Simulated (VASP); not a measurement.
These are PBEsol GGA, VASP's PBE PAW potentials (set 64) (plane waves; VASP 6.6.1) values and carry that method's errors.

VASP input:

**INCAR**
```
! general
SYSTEM  = PbTiO3
PREC    = Accurate
ENCUT   = 520   ! plane-wave cut-off (eV)
LREAL   = .FALSE.   ! projection in real space or not
LASPH   = .TRUE.

! electronic loop
EDIFF   = 1E-6
NELM    = 100   ! most electronic steps
ALGO    = Normal   ! blocked Davidson
LMAXMIX = 4   ! l cut-off of mixed one-centre charges

! smearing
ISMEAR  = 0
SIGMA   = 0.05   ! width (eV)

! functional
GGA     = PS   ! PBEsol

! ions
IBRION  = 2   ! conjugate gradients
NSW     = 60   ! most ionic steps
ISIF    = 3
EDIFFG  = -0.02

! output
LWAVE   = .FALSE.
LCHARG  = .FALSE.
```

### POSCAR
```
PbTiO3
1
    3.8830785888     0.0000000000     0.0000000000
    0.0000000000     3.8830785888    -0.0000000000
    0.0000000000    -0.0000000000     4.1559849535
Ti Pb O
1 1 3
Direct
  0.5000000000   0.5000000000   0.5363034004
  0.0000000000   0.0000000000   0.9998644065
  0.5000000000   0.5000000000   0.1077136088
  0.0000000000   0.5000000000   0.6150592921
  0.5000000000   0.0000000000   0.6150592921
```

**KPOINTS**
```
Automatic
0
G
5 5 5
```

POTCAR, in this order: Ti_sv Pb_d O (PBE.64 set). Program: vasp_std.

Task: What does the run give for the energy per atom (σ→0), volume per atom?

Result: 
The energy per atom (σ→0) comes out as -7.965 eV/atom and the volume per atom comes out as 12.52 Å³/atom.

File OSZICAR:
```
...
   2 F= -.39822705E+02 E0= -.39822705E+02  d E =0.232123E-05
       N       E                     dE             d eps       ncg     rms          rms(c)
DAV:   1    -0.398229391270E+02   -0.23413E-03   -0.13260E-02   996   0.148E+00    0.123E-01
DAV:   2    -0.398227843274E+02    0.15480E-03   -0.95325E-04  1126   0.364E-01    0.527E-02
DAV:   3    -0.398227527112E+02    0.31616E-04   -0.30009E-04  1256   0.169E-01    0.153E-02
DAV:   4    -0.398227512328E+02    0.14784E-05   -0.42321E-05  1350   0.415E-02    0.912E-03
DAV:   5    -0.398227515903E+02   -0.35751E-06   -0.37095E-06   966   0.175E-02
   3 F= -.39822752E+02 E0= -.39822752E+02  d E =-.438120E-04
```

The compound is PbTiO3 in the tetragonal perovskite structure. This run relaxes it. Symmetry was kept, so distortions that lower it aren't found. The start is the result of an earlier pass.
